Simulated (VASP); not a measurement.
Calculation: vdW-DF2, VASP's PBE PAW potentials (set 64) (plane waves; VASP 6.6.1).

Input for VASP

INCAR:
```
# general
SYSTEM   = ZnF2
PREC     = Accurate
ENCUT    = 520   # plane-wave cut-off (eV)
LREAL    = F
LASPH    = T   # aspherical one-centre terms

# electronic loop
EDIFF    = 1E-7   # SCF stop (eV)
NELM     = 100   # most electronic steps
ALGO     = Normal   # blocked Davidson
LMAXMIX  = 4

# smearing
ISMEAR   = -5   # tetrahedra, Bloechl

# functional
GGA      = ML
LUSE_VDW = T
AGGAC    = 0.0
ZAB_VDW  = -1.8867

# ions
ISIF     = 2   # forces and stress, cell fixed

# output
LWAVE    = F
LCHARG   = T
LORBIT   = 11
NEDOS    = 601   # DOS grid

# other
LEFG     = T
```

### POSCAR
```
ZnF2
1
    4.8309332447    -0.0000000000     0.0000000000
    0.0000000000     4.8309332447     0.0000000000
    0.0000000000     0.0000000000     3.2397093469
Zn F
2 4
Direct
  1.0000000000   1.0000000000   1.0000000000
  0.5000000000   0.5000000000   0.5000000000
  0.3026295978   0.3026295978   1.0000000000
  0.8026295978   0.1973704022   0.5000000000
  0.1973704022   0.8026295978   0.5000000000
  0.6973704022   0.6973704022   0.0000000000
```

### KPOINTS
```
K-points
0
G
5 5 8
```

POTCAR, in this order: Zn F (PBE.64 set). Program: vasp_std.

The run wrote:

**OUTCAR**
```
 ion  position               nearest neighbor table
   1  0.000  0.000  0.000-   3 2.07   6 2.07   5 2.11   4 2.11   4 2.11   5 2.11
   2  0.500  0.500  0.500-   4 2.07   5 2.07   3 2.11   6 2.11   3 2.11   6 2.11
   3  0.303  0.303  0.000-   1 2.07   2 2.11   2 2.11
   4  0.803  0.197  0.500-   2 2.07   1 2.11   1 2.11
   5  0.197  0.803  0.500-   2 2.07   1 2.11   1 2.11
   6  0.697  0.697  0.000-   1 2.07   2 2.11   2 2.11
  LATTYP: Found a simple tetragonal cell.
 ALAT       =     4.8309332447
 C/A-ratio  =     0.6706177011
 Subroutine PRICEL returns:
 Original cell was already a primitive cell.
 Subroutine GETGRP returns: Found 16 space group operations
The static configuration has the point symmetry D_2h.
 The point group associated with its full space group is D_4h.
The dynamic configuration has the point symmetry D_2h.
 Subroutine INISYM returns: Found 16 space group operations
 Subroutine IBZKPT returns following result:
 Found     30 irreducible k-points:

 Following reciprocal coordinates:
            Coordinates               Weight
  0.000000  0.000000  0.000000      1.000000
  0.200000  0.000000  0.000000      4.000000
  0.400000  0.000000  0.000000      4.000000
...
```

### OSZICAR
```
       N       E                     dE             d eps       ncg     rms          rms(c)
DAV:   1     0.608280370782E+03    0.60828E+03   -0.27908E+04  1868   0.224E+03
DAV:   2     0.526344573511E+02   -0.55565E+03   -0.53361E+03  2087   0.525E+02
DAV:   3    -0.129339667109E+02   -0.65568E+02   -0.65180E+02  2119   0.194E+02
DAV:   4    -0.143346471478E+02   -0.14007E+01   -0.13994E+01  2175   0.312E+01
DAV:   5    -0.143480512665E+02   -0.13404E-01   -0.13404E-01  2119   0.291E+00    0.144E+01
DAV:   6    -0.101529760771E+02    0.41951E+01   -0.14328E+01  3013   0.546E+01    0.749E+00
DAV:   7    -0.103066232977E+02   -0.15365E+00   -0.28106E+00  1867   0.123E+01    0.495E+00
DAV:   8    -0.103128396248E+02   -0.62163E-02   -0.93175E-01  2829   0.157E+01    0.210E+00
DAV:   9    -0.102324750553E+02    0.80365E-01   -0.39568E-01  3300   0.169E+01    0.243E-01
DAV:  10    -0.102372912414E+02   -0.48162E-02   -0.47389E-02  1888   0.187E+00    0.207E-01
DAV:  11    -0.102367956561E+02    0.49559E-03   -0.66189E-03  2885   0.108E+00    0.795E-02
DAV:  12    -0.102367276726E+02    0.67984E-04   -0.12477E-03  2806   0.575E-01    0.153E-02
DAV:  13    -0.102367361372E+02   -0.84646E-05   -0.19723E-04  2089   0.369E-01    0.140E-02
DAV:  14    -0.102367349036E+02    0.12336E-05   -0.33383E-05  2133   0.142E-01    0.284E-03
DAV:  15    -0.102367350592E+02   -0.15556E-06   -0.34086E-06  2824   0.399E-02    0.287E-03
DAV:  16    -0.102367352940E+02   -0.23481E-06   -0.21577E-06  2246   0.415E-02    0.458E-04
DAV:  17    -0.102367353107E+02   -0.16706E-07   -0.14696E-07  1121   0.514E-03
   1 F= -.10236735E+02 E0= -.10236735E+02  d E =0.000000E+00
```

### OUTCAR
```
------------------------ aborting loop because EDIFF is reached ----------------------------------------
  FORCE on cell =-STRESS in cart. coord.  units (eV):
  Direction    XX          YY          ZZ          XY          YZ          ZX
  --------------------------------------------------------------------------------------
  Total       -0.0725101     -0.0725101     -0.0653758     -0.0000000      0.0000000      0.0000000
  in kB       -1.5365291     -1.5365291     -1.3853499     -0.0000000      0.0000000      0.0000000
  external PRESSURE =      -1.4861361 kB  Pullay stress =       0.0000000 kB
  volume of cell :       75.61
      direct lattice vectors                 reciprocal lattice vectors
     4.830933245  0.000000000  0.000000000     0.206999341  0.000000000  0.000000000
     0.000000000  4.830933245  0.000000000     0.000000000  0.206999341  0.000000000
     0.000000000  0.000000000  3.239709347     0.000000000  0.000000000  0.308669665
 POSITION                                       TOTAL-FORCE (eV/Angst)
 -----------------------------------------------------------------------------------
      0.00000      0.00000      0.00000         0.000000      0.000000      0.000000
      2.41547      2.41547      1.61985         0.000000      0.000000      0.000000
      1.46198      1.46198      0.00000         0.013635      0.013635      0.000000
      3.87745      0.95348      1.61985         0.013635     -0.013635     -0.000000
      0.95348      3.87745      1.61985        -0.013635      0.013635      0.000000
      3.36895      3.36895      0.00000        -0.013635     -0.013635     -0.000000
 -----------------------------------------------------------------------------------
    total drift:                                0.000000     -0.000000      0.000000
  FREE ENERGIE OF THE ION-ELECTRON SYSTEM (eV)
  ---------------------------------------------------
  free  energy   TOTEN  =       -10.2367353107 eV

  energy  without entropy=      -10.2367353107  energy(sigma->0) =      -10.23673531

 total charge

# of ion       s       p       d       tot
------------------------------------------
    1        0.316   0.299   9.924  10.539
    2        0.316   0.299   9.924  10.539
    3        1.725   4.342   0.000   6.068
    4        1.725   4.342   0.000   6.068
    5        1.725   4.342   0.000   6.068
    6        1.725   4.342   0.000   6.068
--------------------------------------------------
tot          7.533  17.967  19.848  45.348

 Electric field gradients after diagonalization (V/A^2)
 (convention: |V_zz| > |V_xx| > |V_yy|)
----------------------------------------------------------------------
 ion       V_xx      V_yy      V_zz     asymmetry (V_yy - V_xx)/ V_zz
----------------------------------------------------------------------
   1     -12.709    -9.506    22.215       0.144
   2     -12.709    -9.506    22.215       0.144
   3      63.709    26.762   -90.471       0.408
   4      63.709    26.762   -90.471       0.408
   5      63.709    26.762   -90.471       0.408
   6      63.709    26.762   -90.471       0.408
```
(Selected blocks of OUTCAR.)

### OUTCAR
```
 val. band max:       -2.3686739639   @ k =   0.0000   0.0000   0.0000

 cond. band min:       0.9371229911   @ k =   0.0000   0.0000   0.0000


 Fermi energy:        -2.3495627076

 k-point     1 :       0.0000    0.0000    0.0000
  band No.  band energies     occupation
      1     -23.3744      2.00000
      2     -22.7531      2.00000
      3     -22.7531      2.00000
      4     -22.7124      2.00000
      5      -7.7168      2.00000
      6      -7.0972      2.00000
      7      -6.4586      2.00000
      8      -6.4586      2.00000
      9      -6.3392      2.00000
     10      -5.3716      2.00000
     11      -5.3067      2.00000
     12      -5.2722      2.00000
     13      -5.2722      2.00000
     14      -5.2181      2.00000
     15      -5.0603      2.00000
     16      -5.0603      2.00000
     17      -4.9594      2.00000
     18      -4.8530      2.00000
     19      -3.8850      2.00000
     20      -3.8192      2.00000
     21      -3.4215      2.00000
     22      -3.4215      2.00000
     23      -3.1079      2.00000
     24      -2.6562      2.00000
     25      -2.6562      2.00000
     26      -2.3687      2.00000
     27       0.9371      0.00000
     28       6.2768      0.00000
     29       7.2327      0.00000
     30       7.2327      0.00000
     31      10.8283      0.00000

 k-point     2 :       0.2000    0.0000    0.0000
  band No.  band energies     occupation
      1     -23.3247      2.00000
      2     -22.8470      2.00000
      3     -22.7427      2.00000
      4     -22.6847      2.00000
      5      -7.5440      2.00000
      6      -7.0271      2.00000
      7      -6.4494      2.00000
      8      -6.4439      2.00000
      9      -6.2458      2.00000
     10      -5.6808      2.00000
     11      -5.6400      2.00000
     12      -5.4085      2.00000
     13      -5.3815      2.00000
     14      -5.3295      2.00000
     15      -5.0053      2.00000
     16      -4.9849      2.00000
     17      -4.7243      2.00000
...
```

The compound is ZnF2 in the rutile structure. It was relaxed first, which changed the volume by +9 %.
